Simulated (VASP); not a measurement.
```yaml
crystal:
  lattice:
    - [0.00000, 3.44742, 3.50115]
    - [3.47346, 0.00000, 3.50115]
    - [3.47346, 3.44742, 0.00000]
  atoms:
    - { symbol: Sr, position: [0.00000, 0.00000, 0.00000] }
    - { symbol: Cl, position: [0.25000, 0.25000, 0.25000] }
    - { symbol: Cl, position: [0.74164, 0.75836, 0.75836] }
```

The base run (VASP): PBE GGA, plane waves, VASP's PBE PAW potentials (set 64). Run with 400 eV cut-off, 5×5×5 Γ-centred mesh, Gaussian smearing of 0.050 eV, potentials Sr_sv Cl.

One setting is varied; ΔE counts from the base run. The base run took about 10 core-seconds. Times come from single runs on busy shared machines, so they are rough: good to a factor of about 2.

Pressures at a finite cut-off, here 400 eV, hold a Pulay part, which this task's highest cut-off puts under 0.2 GPa.

```tsv
setting	cost over the base run	electronic steps	ΔE (meV/atom)	pressure (GPa)
KPOINTS 3×3×3 Monkhorst-Pack mesh	about 1/2	14	0.4	1.58
KPOINTS 2×2×2 Monkhorst-Pack mesh	about 1/2	14	-4.4	1.49
base run	reference	14	0.0	1.58
KPOINTS 5×5×5 Monkhorst-Pack mesh	within a factor of 2	14	0.0	1.58
KPOINTS 7×7×7 Monkhorst-Pack mesh	about 3 times	14	0.0	1.58
```

Left out are runs that failed, have no time on record or changed the cell.

The compound is SrCl2 in the fluorite structure. The cell was not relaxed at this level, it is distorted from the ideal structure.
